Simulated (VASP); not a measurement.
A 71-atom supercell of GaN (wurtzite) holds C on the Ga site with a neighbouring N vacancy in charge state -1. It is relaxed twice, with the total moment held at 1 and at 3 μB. All values below come from PBE GGA, VASP's PBE PAW potentials (set 64) (plane waves; VASP). Settings: PREC = Normal, LREAL = Auto, ISYM = 0, NELECT = 285.0, EDIFF = 1E-5, 400 eV cut-off, 1×1×1 Γ-centred mesh, Gaussian smearing of 0.050 eV, potentials Ga N C.

The cell is charged, with a uniform compensating background. The supercell is sampled at Γ alone, which is coarse: total energies, pressure and levels can be off, energies of defects by several tenths of an eV.

Problem. Which spin state lies lower, and by how much?

Solution. The state with 1 μB lies lower, by 0.85 eV.

The cell is a supercell with a defect, built from GaN (wurtzite).
